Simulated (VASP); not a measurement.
# NaCl: the relaxed cell at several levels

Aim: relax NaCl at several levels and hold each cell against experiment. The levels: LDA, PBEsol, PBE, r2SCAN, PBE + D3(BJ), r2SCAN + rVV10, BLYP + D3(BJ) and revPBE + D3(BJ). LASPH is on for some levels and off for others; the table marks which. The start is a cell from a database of measured crystal structures.

Main program and level: VASP 6.6.1; LDA; plane waves and PAW (Na_pv, Cl), in the first sound run; inputs show where later runs differ.

The database entry behind the starting cell differs from later determinations by our own check (an axis about 0.4 % short against later determinations), so it need not match the best structure at ambient conditions.

## (1) The structure

Before any relaxation, the start is as follows. The structure is cubic, space group Fm-3m (No. 225). The conventional cell has a = 5.620 Å, b = 5.620 Å, c = 5.620 Å, α = 90.00°, β = 90.00°, γ = 90.00°. Na has 6 Cl at 2.81 Å nearest. Cl has 6 Na at 2.81 Å nearest. Farther neighbours and most contacts between anions are not listed.

Structure file:

```
Na Cl
1.0
     0.00000    2.81000    2.81000
     2.81000    0.00000    2.81000
     2.81000    2.81000    0.00000
Na Cl
1 1
Direct
  0.00000 0.00000 0.00000
  0.50000 0.50000 0.50000
```

## (2) Relaxation with LDA

The start need not lie at this functional's minimum. ISIF = 3 frees volume, shape and positions, and EDIFFG sets the threshold on forces and stress at which the search stops. LDA, the lowest rung, knows the local density alone.

Input file INCAR:

```
SYSTEM = NaCl
PREC = Accurate
ENCUT = 520
EDIFF = 1E-06
NELM = 100
ISMEAR = -1
SIGMA = 0.05
LREAL = .FALSE.
ALGO = Normal
GGA = CA
NBANDS = 13
LORBIT = 11
LWAVE = .FALSE.
LCHARG = .FALSE.
KPAR = 2
IBRION = 2
NSW = 60
ISIF = 3
EDIFFG = -0.01
```

Input file POSCAR:

```
NaCl
1.0
    0.0000000000      2.8100000000      2.8100000000
    2.8100000000      0.0000000000      2.8100000000
    2.8100000000      2.8100000000      0.0000000000
Na Cl
1 1
Direct
    0.0000000000      0.0000000000      0.0000000000
    0.5000000000      0.5000000000      0.5000000000
```

Input file KPOINTS:

```
Automatic mesh
0
Gamma
7 7 7
0 0 0
```

The projector-augmented-wave data sets are Na_pv and Cl (PBE family, release 64).

Run with:

```console
mpirun -np 2 vasp_std
```

Output:

```text
[banner, memory and clock lines left out]
running    2 mpi-ranks, on    1 nodes
 distrk:  each k-point on    1 cores,    2 groups
 distr:  one band on    1 cores,    1 groups

 POSCAR found type information on POSCAR NaCl
 POSCAR found :  2 types and       2 ions
|                                                                             |
|               ----> ADVICE to this user running VASP <----                  |
|                                                                             |
|     You enforced a specific xc type in the INCAR file but a different       |
|     [... a line on the potential file left out ...]
|     I HOPE YOU KNOW WHAT YOU ARE DOING!                                     |
|                                                                             |

 LDA part: xc-table for (Slater(with rela. corr.)+CA(PZ))
 , standard interpolation
 POSCAR, INCAR and KPOINTS ok, starting setup
 FFT: planning ... GRIDC
 FFT: planning ... GRID_SOFT
 FFT: planning ... GRID
 WAVECAR not read
 entering main loop
       N       E                     dE             d eps       ncg     rms          rms(c)
DAV:   1     0.990492817862E+02    0.99049E+02   -0.72130E+03   520   0.108E+03
DAV:   2     0.150784251871E+01   -0.97541E+02   -0.89978E+02   551   0.276E+02
DAV:   3    -0.742079855165E+01   -0.89286E+01   -0.88563E+01   680   0.792E+01
DAV:   4    -0.758203028411E+01   -0.16123E+00   -0.16116E+00   560   0.114E+01
DAV:   5    -0.758518341824E+01   -0.31531E-02   -0.31530E-02   699   0.162E+00    0.169E+00
DAV:   6    -0.742592268537E+01    0.15926E+00   -0.27187E-01   633   0.445E+00    0.100E+00
DAV:   7    -0.741041065997E+01    0.15512E-01   -0.50216E-02   704   0.181E+00    0.728E-01
DAV:   8    -0.740964681164E+01    0.76385E-03   -0.50737E-03   585   0.698E-01    0.274E-01
DAV:   9    -0.740950470246E+01    0.14211E-03   -0.24265E-04   625   0.120E-01    0.148E-01
DAV:  10    -0.740948334535E+01    0.21357E-04   -0.12447E-04   600   0.605E-02    0.967E-03
DAV:  11    -0.740948326825E+01    0.77098E-07   -0.20862E-06   615   0.130E-02
   1 F= -.74094833E+01 E0= -.74094833E+01  d E =-.740948E+01
 curvature:   0.00 expect dE= 0.000E+00 dE for cont linesearch  0.000E+00
 trial: gam= 0.00000 g(F)=  0.451E-61 g(S)=  0.269E-01 ort = 0.000E+00 (trialstep = 0.100E+01)
 search vector abs. value=  0.269E-01
 bond charge predicted
       N       E                     dE             d eps       ncg     rms          rms(c)
DAV:   1    -0.760910184299E+01   -0.19962E+00   -0.36163E+00   610   0.254E+01    0.271E+00
DAV:   2    -0.745790820347E+01    0.15119E+00   -0.23292E-01   610   0.481E+00    0.109E+00
DAV:   3    -0.743279220800E+01    0.25116E-01   -0.53053E-02   610   0.247E+00    0.517E-01
DAV:   4    -0.742962358448E+01    0.31686E-02   -0.17554E-03   759   0.469E-01    0.599E-02
DAV:   5    -0.742953944420E+01    0.84140E-04   -0.18789E-04   610   0.109E-01    0.306E-02
DAV:   6    -0.742953422762E+01    0.52166E-05   -0.96904E-06   615   0.429E-02    0.180E-02
DAV:   7    -0.742953321197E+01    0.10157E-05   -0.23999E-06   502   0.164E-02    0.402E-03
DAV:   8    -0.742953314030E+01    0.71673E-07   -0.11162E-07   275   0.515E-03
   2 F= -.74295331E+01 E0= -.74295331E+01  d E =-.200499E-01
 trial-energy change:   -0.020050  1 .order   -0.019887   -0.026920   -0.012854
 step:   1.8116(harm=  1.9138)  dis= 0.00000  next Energy=    -7.434836 (dE=-0.254E-01)
 bond charge predicted
       N       E                     dE             d eps       ncg     rms          rms(c)
DAV:   1    -0.755479128959E+01   -0.12526E+00   -0.24354E+00   610   0.212E+01    0.222E+00
DAV:   2    -0.745433840587E+01    0.10045E+00   -0.15157E-01   605   0.397E+00    0.897E-01
DAV:   3    -0.743716034298E+01    0.17178E-01   -0.36698E-02   620   0.207E+00    0.422E-01
DAV:   4    -0.743507714080E+01    0.20832E-02   -0.12404E-03   749   0.387E-01    0.460E-02
DAV:   5    -0.743502265136E+01    0.54489E-04   -0.14432E-04   585   0.907E-02    0.257E-02
DAV:   6    -0.743501904553E+01    0.36058E-05   -0.67428E-06   610   0.351E-02    0.157E-02
DAV:   7    -0.743501818081E+01    0.86473E-06   -0.18037E-06   375   0.145E-02
   3 F= -.74350182E+01 E0= -.74350182E+01  d E =-.255349E-01
 curvature:  -0.94 expect dE=-0.494E-05 dE for cont linesearch -0.494E-05
 trial: gam=-0.01374 g(F)=  0.107E-60 g(S)=  0.523E-05 ort = 0.375E-03 (trialstep = 0.116E+01)
 search vector abs. value=  0.112E-08
 reached required accuracy - stopping structural energy minimisation
```

Elapsed: 15 s, on 2 MPI ranks of AMD EPYC 7R43, shared host; peak memory 0.21 GiB; 28 s of CPU time.

The logs omit lines about the potential files and the build; timing stands in the text.

From OUTCAR (step 2):

```text
ion  position               nearest neighbor table
   1  0.000  0.000  0.000-
   2  0.500  0.500  0.500-

  LATTYP: Found a face centered cubic cell.
 ALAT       =     5.6200000000

 Subroutine GETGRP returns: Found 48 space group operations
 (whereof 48 operations were pure point group operations)

The static configuration has the point symmetry O_h .

 Found     20 irreducible k-points:

   k-points           NKPTS =     20   k-points in BZ     NKDIM =     20   number of bands    NBANDS=     13

   dimension x,y,z NGX =    30 NGY =   30 NGZ =   30
   dimension x,y,z NGXF=    60 NGYF=   60 NGZF=   60

   ENCUT  =  520.0 eV  38.22 Ry    6.18 a.u.   7.39  7.39  7.39*2*pi/ulx,y,z

   NELECT =      14.0000    total number of electrons

 k-points in reciprocal lattice and weights: Automatic mesh
   0.00000000  0.00000000  0.00000000       0.003
   0.14285714  0.00000000  0.00000000       0.023
   0.28571429  0.00000000  0.00000000       0.023
   0.42857143  0.00000000  0.00000000       0.023
   0.14285714  0.14285714  0.00000000       0.017
   0.28571429  0.14285714  0.00000000       0.070
   0.42857143  0.14285714  0.00000000       0.070
  -0.42857143  0.14285714  0.00000000       0.070
  -0.28571429  0.14285714  0.00000000       0.070
[...]
-0.42857143  0.42857143  0.14285714       0.070
  -0.28571429  0.42857143  0.14285714       0.070

 average (electrostatic) potential at core
       1 -46.1917       2 -93.2811

 E-fermi :   0.7130

 k-point     1 :       0.0000    0.0000    0.0000
  band No.  band energies     occupation
    ...
      3     -20.9676      2.00000
      4     -13.2162      2.00000
      5      -0.3989      2.00000
      6      -0.3989      2.00000
      7      -0.3989      2.00000
      8       4.6658      0.00000
      9      10.5495      0.00000
     10      10.5495      0.00000
     11      10.5495      0.00000
     12      12.9206      0.00000
    ...

 k-point     2 :       0.1429    0.0000    0.0000
  band No.  band energies     occupation
    ...
      3     -20.9682      2.00000
      4     -13.1332      2.00000
      5      -0.9708      2.00000
      6      -0.4652      2.00000
      7      -0.4652      2.00000
      8       5.3606      0.00000
      9       9.8780      0.00000
     10      10.8179      0.00000
     11      10.8179      0.00000
     12      12.6212      0.00000
    ...

 k-point     3 :       0.2857    0.0000    0.0000
  band No.  band energies     occupation
    ...
      3     -20.9696      2.00000
      4     -12.9384      2.00000
      5      -1.9725      2.00000
      6      -0.6076      2.00000
      7      -0.6076      2.00000
      8       6.3995      0.00000
      9       9.5884      0.00000
     10      10.8508      0.00000
     11      10.8508      0.00000
     12      13.2065      0.00000
    ...

  Total       -0.0084994     -0.0084994     -0.0084994      0.0000000      0.0000000      0.0000000
  in kB       -0.3327705     -0.3327705     -0.3327705      0.0000000      0.0000000      0.0000000
  external PRESSURE =      -0.3327705 kB  Pullay stress =       0.0000000 kB

  energy-cutoff  :      520.00
  volume of cell :       40.92
      direct lattice vectors                 reciprocal lattice vectors
    -0.000000000  2.735108413  2.735108413    -0.182808110  0.182808110  0.182808110
     2.735108413  0.000000000  2.735108413     0.182808110 -0.182808110  0.182808110
     2.735108413  2.735108413  0.000000000     0.182808110  0.182808110 -0.182808110

 POSITION                                       TOTAL-FORCE (eV/Angst)
 -----------------------------------------------------------------------------------
      0.00000      0.00000      0.00000         0.000000     -0.000000     -0.000000
      2.73511      2.73511      2.73511        -0.000000      0.000000      0.000000
 -----------------------------------------------------------------------------------
    total drift:                               -0.000000      0.000000      0.000000

  FREE ENERGIE OF THE ION-ELECTRON SYSTEM (eV)
  ---------------------------------------------------
  free  energy   TOTEN  =        -7.4350181808 eV

  energy  without entropy=       -7.4350181808  energy(sigma->0) =       -7.43501818

 reached required accuracy - stopping structural energy minimisation

 total charge
# of ion       s       p       d       tot
------------------------------------------
    1        0.053   5.990   0.000   6.043
    2        1.572   3.539   0.000   5.110
--------------------------------------------------
tot          1.625   9.528   0.000  11.153

[... 3 further parts left out ...]
```

The gap is read on the k-mesh alone, so it is an upper bound where the band edges lie off the mesh, and a coarse mesh can show a gap where there is none. The PAW data sets were made with PBE, though LDA sets exist; this is a small mismatch. The run keeps the 48 symmetry operations of its start, so it cannot find a distortion of lower symmetry.

Step by step:

| step | energy less that of the first step (eV) | largest force (eV/Å) | pressure (GPa) | volume (Å³) |
| --- | --- | --- | --- | --- |
| 1 | 0.0000 | 0.0000 | -2.20 | 44.38 |
| 2 | -0.0201 | 0.0000 | -1.10 | 42.45 |
| 3 | -0.0255 | 0.0000 | -0.03 | 40.92 |

| conventional cell, symmetrised | before | after | change |
| --- | --- | --- | --- |
| a (Å) | 5.620 | 5.470 | -2.7 % |
| b (Å) | 5.620 | 5.470 | -2.7 % |
| c (Å) | 5.620 | 5.470 | -2.7 % |
| volume (Å³/atom) | 22.19 | 20.46 | -7.8 % |

The relaxed structure:

```
Na Cl
1.0
     0.00000    2.73511    2.73511
     2.73511    0.00000    2.73511
     2.73511    2.73511    0.00000
Na Cl
1 1
Cartesian
  0.0000 0.0000 0.0000
  2.7351 2.7351 2.7351
```

This step gave:

```yaml
electrons: 14
bands: 13
irreducible_k_points: 20
symmetry_operations: 48
free_energy_toten: -7.435 eV
fermi_energy: 0.713 eV
pressure: -0.03328 GPa
metallic_judged_on_the_points_sampled: no
valence_top_at_k: 0, 0, 0
conduction_bottom_at_k: 0, 0, 0
least_direct_gap_at_k: 0, 0, 0
scf_cycles_over_all_ionic_steps: 26
gap_on_the_k_mesh: 5.065 eV
least_direct_gap_on_the_k_mesh: 5.065 eV
```

It ends with forces that vanish by symmetry and a pressure of -0.03 GPa. The volume lies -7.8 % from that of the database's start, part of which can be the thermal and zero-point expansion of its experiment. LDA is known to overbind. The conventional cell has a = 5.470 Å.

## (3) Relaxation with PBEsol

This step: PBEsol; plane waves and PAW (Na_pv, Cl) (VASP 6.6.1).

PBEsol restores the gradient expansion of exchange and is tuned for the cells of solids.

INCAR: that of step 2 with these lines changed.

```diff
@@ -9,3 +9,3 @@
 ALGO = Normal
-GGA = CA
+GGA = PS
 NBANDS = 13
```

POSCAR is that of step 2.

KPOINTS is that of step 2.

Run with:

```console
mpirun -np 2 vasp_std
```

Output:

```text
[banner, memory and clock lines left out]
running    2 mpi-ranks, on    1 nodes
 distrk:  each k-point on    1 cores,    2 groups
 distr:  one band on    1 cores,    1 groups

 POSCAR found type information on POSCAR NaCl
 POSCAR found :  2 types and       2 ions
 [... a notice as in an earlier step ...]

 LDA part: xc-table for (Slater+PW92), standard interpolation
 POSCAR, INCAR and KPOINTS ok, starting setup
 FFT: planning ... GRIDC
 FFT: planning ... GRID_SOFT
 FFT: planning ... GRID
 WAVECAR not read
 entering main loop
       N       E                     dE             d eps       ncg     rms          rms(c)
DAV:   1     0.999216362888E+02    0.99922E+02   -0.72300E+03   520   0.108E+03
DAV:   2     0.191568651375E+01   -0.98006E+02   -0.90416E+02   551   0.276E+02
DAV:   3    -0.699774714525E+01   -0.89134E+01   -0.88432E+01   690   0.794E+01
DAV:   4    -0.715802513315E+01   -0.16028E+00   -0.16022E+00   550   0.114E+01
DAV:   5    -0.716121878406E+01   -0.31937E-02   -0.31935E-02   704   0.164E+00    0.191E+00
DAV:   6    -0.700524225602E+01    0.15598E+00   -0.26889E-01   628   0.377E+00    0.138E+00
DAV:   7    -0.699465526148E+01    0.10587E-01   -0.63645E-02   680   0.174E+00    0.921E-01
DAV:   8    -0.699818912942E+01   -0.35339E-02   -0.74920E-03   540   0.844E-01    0.263E-01
DAV:   9    -0.699811006286E+01    0.79067E-04   -0.17709E-04   640   0.110E-01    0.177E-01
DAV:  10    -0.699815163300E+01   -0.41570E-04   -0.34203E-04   580   0.121E-01    0.632E-02
DAV:  11    -0.699813856138E+01    0.13072E-04   -0.25983E-05   635   0.380E-02    0.228E-02
DAV:  12    -0.699813732561E+01    0.12358E-05   -0.50439E-06   575   0.139E-02    0.196E-03
DAV:  13    -0.699813748198E+01   -0.15637E-06   -0.84581E-08   330   0.238E-03
   1 F= -.69981375E+01 E0= -.69981375E+01  d E =-.699814E+01
 curvature:   0.00 expect dE= 0.000E+00 dE for cont linesearch  0.000E+00
 trial: gam= 0.00000 g(F)=  0.821E-63 g(S)=  0.276E-03 ort = 0.000E+00 (trialstep = 0.100E+01)
 search vector abs. value=  0.276E-03
 bond charge predicted
       N       E                     dE             d eps       ncg     rms          rms(c)
DAV:   2    -0.699861702149E+01    0.14683E-02   -0.22204E-03   615   0.455E-01    0.110E-01
DAV:   3    -0.699836738081E+01    0.24964E-03   -0.54513E-04   620   0.242E-01    0.528E-02
DAV:   4    -0.699834649484E+01    0.20886E-04   -0.17431E-05   754   0.469E-02    0.451E-03
DAV:   5    -0.699834598183E+01    0.51302E-06   -0.20197E-06   510   0.116E-02
   2 F= -.69983460E+01 E0= -.69983460E+01  d E =-.208500E-03
 trial-energy change:   -0.000208  1 .order   -0.000183   -0.000276   -0.000091
 step:   1.2454(harm=  1.4941)  dis= 0.00000  next Energy=    -6.998358 (dE=-0.220E-03)
 bond charge predicted
       N       E                     dE             d eps       ncg     rms          rms(c)
DAV:   1    -0.699847954730E+01   -0.13305E-03   -0.22455E-03   610   0.644E-01    0.658E-02
DAV:   2    -0.699838978724E+01    0.89760E-04   -0.13183E-04   615   0.111E-01    0.269E-02
DAV:   3    -0.699837550823E+01    0.14279E-04   -0.32594E-05   620   0.592E-02    0.131E-02
DAV:   4    -0.699837554931E+01   -0.41086E-07   -0.86606E-07   320   0.117E-02
   3 F= -.69983755E+01 E0= -.69983755E+01  d E =-.238067E-03
 curvature:  -0.56 expect dE=-0.132E-04 dE for cont linesearch -0.132E-04
 trial: gam=-0.20718 g(F)=  0.217E-62 g(S)=  0.237E-04 ort = 0.808E-04 (trialstep = 0.105E+01)
 search vector abs. value=  0.203E-05
 reached required accuracy - stopping structural energy minimisation
```

It took 8.8 s on 2 MPI ranks; peak memory 0.27 GiB.

Parts of OUTCAR (step 3):

```text
The static configuration has the point symmetry O_h .

 Found     20 irreducible k-points:

   NELECT =      14.0000    total number of electrons

 E-fermi :   0.3589

 k-point     1 :       0.0000    0.0000    0.0000
  band No.  band energies     occupation
    ...
      3     -21.3116      2.00000
      4     -13.3721      2.00000
      5      -0.6904      2.00000
      6      -0.6904      2.00000
      7      -0.6904      2.00000
      8       4.3012      0.00000
      9      10.3225      0.00000
     10      10.3225      0.00000
     11      10.3225      0.00000
     12      12.5644      0.00000
    ...

 k-point     2 :       0.1429    0.0000    0.0000
  band No.  band energies     occupation
    ...
      3     -21.3120      2.00000
      4     -13.3070      2.00000
      5      -1.1829      2.00000
      6      -0.7456      2.00000
      7      -0.7456      2.00000
      8       4.9461      0.00000
      9       9.6436      0.00000
     10      10.5645      0.00000
     11      10.5645      0.00000
     12      12.2591      0.00000
    ...

  Total       -0.0180911     -0.0180911     -0.0180911      0.0000000     -0.0000000      0.0000000
  in kB       -0.6568188     -0.6568188     -0.6568188      0.0000000     -0.0000000      0.0000000
  external PRESSURE =      -0.6568188 kB  Pullay stress =       0.0000000 kB

  energy-cutoff  :      520.00
  volume of cell :       44.13
      direct lattice vectors                 reciprocal lattice vectors
     0.000000000  2.804789273  2.804789273    -0.178266512  0.178266512  0.178266512
     2.804789273  0.000000000  2.804789273     0.178266512 -0.178266512  0.178266512
     2.804789273  2.804789273  0.000000000     0.178266512  0.178266512 -0.178266512

 POSITION                                       TOTAL-FORCE (eV/Angst)
 -----------------------------------------------------------------------------------
      0.00000      0.00000      0.00000        -0.000000      0.000000     -0.000000
      2.80479      2.80479      2.80479         0.000000     -0.000000      0.000000
 -----------------------------------------------------------------------------------
    total drift:                               -0.000000      0.000000      0.000000

  FREE ENERGIE OF THE ION-ELECTRON SYSTEM (eV)
  ---------------------------------------------------
  free  energy   TOTEN  =        -6.9983755493 eV

  energy  without entropy=       -6.9983755492  energy(sigma->0) =       -6.99837555

 total charge
# of ion       s       p       d       tot
------------------------------------------
    1        0.044   5.982   0.000   6.026
    2        1.578   3.557   0.000   5.135
--------------------------------------------------
tot          1.622   9.539   0.000  11.161

[... 8 parts as in an earlier step ...]

[... 5 further parts left out ...]
```

The PAW data sets were made with PBE, which is usual practice but a small mismatch for other functionals.

The steps of the relaxation:

| step | energy less that of the first step (eV) | largest force (eV/Å) | pressure (GPa) | volume (Å³) |
| --- | --- | --- | --- | --- |
| 1 | 0.0000 | 0.0000 | -0.22 | 44.38 |
| 2 | -0.0002 | 0.0000 | -0.07 | 44.18 |
| 3 | -0.0002 | 0.0000 | -0.07 | 44.13 |

| conventional cell, symmetrised | before | after | change |
| --- | --- | --- | --- |
| a (Å) | 5.620 | 5.610 | -0.2 % |
| b (Å) | 5.620 | 5.610 | -0.2 % |
| c (Å) | 5.620 | 5.610 | -0.2 % |
| volume (Å³/atom) | 22.19 | 22.06 | -0.6 % |

Final coordinates:

```cif
data_structure
_symmetry_space_group_name_H-M 'P 1'
_symmetry_Int_Tables_number 1
_cell_length_a 3.9666
_cell_length_b 3.9666
_cell_length_c 3.9666
_cell_angle_alpha 60.000
_cell_angle_beta 60.000
_cell_angle_gamma 60.000
_cell_volume 44.13
loop_
_atom_site_label
_atom_site_type_symbol
_atom_site_fract_x
_atom_site_fract_y
_atom_site_fract_z
_atom_site_occupancy
Na1 Na 0.00000 0.00000 0.00000 1
Cl2 Cl 0.50000 0.50000 0.50000 1
```

Numbers from this step:

* free energy (TOTEN): -6.998 eV
* Fermi energy: 0.3589 eV
* pressure: -0.06568 GPa
* SCF cycles over all ionic steps: 22
* gap on the k-mesh: 4.992 eV
* least direct gap on the k-mesh: 4.992 eV

It ends at 22.06 Å³/atom, -0.6 % from the start, with -0.07 GPa left. The conventional cell has a = 5.610 Å.

[end of part 1 of 3]

[Lines on the potential files, build, host, timing and source positions are cut from VASP's logs without a mark.]

[Logs are printed without paths, hosts, clocks, repeated set-up lines and the standing remarks that a program may print on its own settings, such as how far it seeks lower states.]

[Hosts, paths, dates, database ids (printed as entryN), source tags and the programs' standing remarks are cut or masked in the printed files.]

[A measured line is paired with the nearest computed mode of its activity, which favours agreement.]

[In band tables of VASP the shares of atoms and orbitals are scaled to a sum of 1 inside the atoms' spheres.]
